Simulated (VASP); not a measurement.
VASP input:

### INCAR
```
SYSTEM = Mg2Si
PREC = Accurate
ENCUT = 400
EDIFF = 1E-6
NELM = 100
ALGO = Normal
LREAL = .FALSE.
LASPH = .TRUE.
ISMEAR = 0
SIGMA = 0.05
GGA = PE
LWAVE = .FALSE.
LCHARG = .FALSE.
ISIF = 2
```

File KPOINTS:
```
Automatic mesh
0
Gamma
6 6 6
0 0 0
```

**POSCAR**
```
Mg2Si
1
    0.0000000000     3.1750000000     3.1750000000
    3.1750000000     0.0000000000     3.1750000000
    3.1750000000     3.1750000000     0.0000000000
Mg Si
2 1
Cartesian
  0.2500000000   0.2500000000   0.2500000000
  0.7500000000   0.7500000000   0.7500000000
  0.0000000000   0.0000000000   0.0000000000
```

POTCAR, in this order: Mg Si (PBE.64 set). Program: vasp_std.

What VASP printed:

### standard output
```
 POSCAR found type information on POSCAR MgSi
 POSCAR found :  2 types and       3 ions
 Reading from existing POTCAR
 Reading from existing POTCAR
 LDA part: xc-table for (Slater+PW92), standard interpolation

 -----------------------------------------------------------------------------
|                                                                             |
|           W    W    AA    RRRRR   N    N  II  N    N   GGGG   !!!           |
|           W    W   A  A   R    R  NN   N  II  NN   N  G    G  !!!           |
|           W    W  A    A  R    R  N N  N  II  N N  N  G       !!!           |
|           W WW W  AAAAAA  RRRRR   N  N N  II  N  N N  G  GGG   !            |
|           WW  WW  A    A  R   R   N   NN  II  N   NN  G    G                |
|           W    W  A    A  R    R  N    N  II  N    N   GGGG   !!!           |
|                                                                             |
|     The distance between some ions is very small. Please check the          |
|     nearest-neighbor list in the OUTCAR file.                               |
|     I HOPE YOU KNOW WHAT YOU ARE DOING!                                     |
|                                                                             |
 -----------------------------------------------------------------------------

 POSCAR, INCAR and KPOINTS ok, starting setup
 WAVECAR not read
 entering main loop
       N       E                     dE             d eps       ncg     rms          rms(c)
DAV:   1     0.203769637440E+03    0.20377E+03   -0.39054E+03   512   0.707E+02
DAV:   2     0.142021688239E+03   -0.61748E+02   -0.60798E+02   888   0.166E+02
DAV:   3     0.129795426442E+03   -0.12226E+02   -0.12226E+02   856   0.786E+01
DAV:   4     0.129585569612E+03   -0.20986E+00   -0.20986E+00   848   0.106E+01
DAV:   5     0.129583896982E+03   -0.16726E-02   -0.16726E-02   880   0.814E-01    0.267E+03
DAV:   6     0.176729318918E+03    0.47145E+02   -0.40405E+02   744   0.111E+02    0.204E+02
DAV:   7     0.177946284416E+03    0.12170E+01   -0.10183E+01   688   0.218E+01    0.133E+02
DAV:   8     0.177733932938E+03   -0.21235E+00   -0.74641E+00   720   0.155E+01    0.180E+02
DAV:   9     0.178276129529E+03    0.54220E+00   -0.36562E+00   624   0.112E+01    0.142E+01
DAV:  10     0.178260707704E+03   -0.15422E-01   -0.93015E-02   896   0.239E+00    0.187E+01
DAV:  11     0.178262821545E+03    0.21138E-02   -0.12273E-01   752   0.190E+00    0.260E+01
DAV:  12     0.178260914439E+03   -0.19071E-02   -0.70707E-03   712   0.616E-01    0.268E+01
DAV:  13     0.178261986846E+03    0.10724E-02   -0.12245E-03   752   0.231E-01    0.205E+01
DAV:  14     0.178262375345E+03    0.38850E-03   -0.47422E-04   736   0.137E-01    0.186E+01
DAV:  15     0.178262776838E+03    0.40149E-03   -0.17454E-04   784   0.816E-02    0.178E+01
DAV:  16     0.178263403886E+03    0.62705E-03   -0.29814E-04   840   0.101E-01    0.156E+01
DAV:  17     0.178264105573E+03    0.70169E-03   -0.36135E-04   768   0.117E-01    0.136E+01
DAV:  18     0.178265291281E+03    0.11857E-02   -0.20185E-03   832   0.265E-01    0.803E+00
DAV:  19     0.178265567540E+03    0.27626E-03   -0.39710E-04   872   0.125E-01    0.548E+00
DAV:  20     0.178265780395E+03    0.21285E-03   -0.75141E-04   800   0.164E-01    0.220E+00
DAV:  21     0.178265798408E+03    0.18013E-04   -0.11083E-04   760   0.698E-02    0.807E-01
DAV:  22     0.178265798804E+03    0.39674E-06   -0.37376E-05   800   0.395E-02    0.136E-01
DAV:  23     0.178265798316E+03   -0.48801E-06   -0.21154E-06   680   0.109E-02
   1 F= 0.17826580E+03 E0= 0.17826580E+03  d E =-.750310E-12
```

OUTCAR:
```
------------------------ aborting loop because EDIFF is reached ----------------------------------------
  FORCE on cell =-STRESS in cart. coord.  units (eV):
  Direction    XX          YY          ZZ          XY          YZ          ZX
  --------------------------------------------------------------------------------------
  Total       81.9246755     81.9246755     81.9246755     82.6525302     82.6525302     82.6525302
  in kB     2050.5205582   2050.5205582   2050.5205582   2068.7382807   2068.7382807   2068.7382807
  external PRESSURE =    2050.5205582 kB  Pullay stress =       0.0000000 kB
  volume of cell :       64.01
      direct lattice vectors                 reciprocal lattice vectors
     0.000000000  3.175000000  3.175000000    -0.157480315  0.157480315  0.157480315
     3.175000000  0.000000000  3.175000000     0.157480315 -0.157480315  0.157480315
     3.175000000  3.175000000  0.000000000     0.157480315  0.157480315 -0.157480315
  FREE ENERGIE OF THE ION-ELECTRON SYSTEM (eV)
  ---------------------------------------------------
  free  energy   TOTEN  =       178.2657983164 eV

  energy  without entropy=      178.2657983164  energy(sigma->0) =      178.26579832
```
(Selected blocks of OUTCAR.)

Task: Read the log: what went wrong, and how is it fixed?

Result: The cause: fractional coordinates stand under the word Cartesian. The run ends without an error. Against the sound run, the energy per atom (σ→0) goes up by 62.387 eV/atom; the pressure goes up by 204.81 GPa; the band gap increases by 2.55 eV. To mend it, correct POSCAR.
File POSCAR:
```
Mg2Si
1
    0.0000000000     3.1750000000     3.1750000000
    3.1750000000     0.0000000000     3.1750000000
    3.1750000000     3.1750000000     0.0000000000
Mg Si
2 1
Direct
  0.2500000000   0.2500000000   0.2500000000
  0.7500000000   0.7500000000   0.7500000000
  0.0000000000   0.0000000000   0.0000000000
```
The mended run (PBE GGA, plane waves, VASP's PBE PAW potentials (set 64)) converges, and its OSZICAR ends with
```
   1 F= -.88954870E+01 E0= -.88954800E+01  d E =-.140898E-04
```

The compound is Mg2Si in the antifluorite structure. The cell was not relaxed at this level, atoms are displaced from their ideal sites.
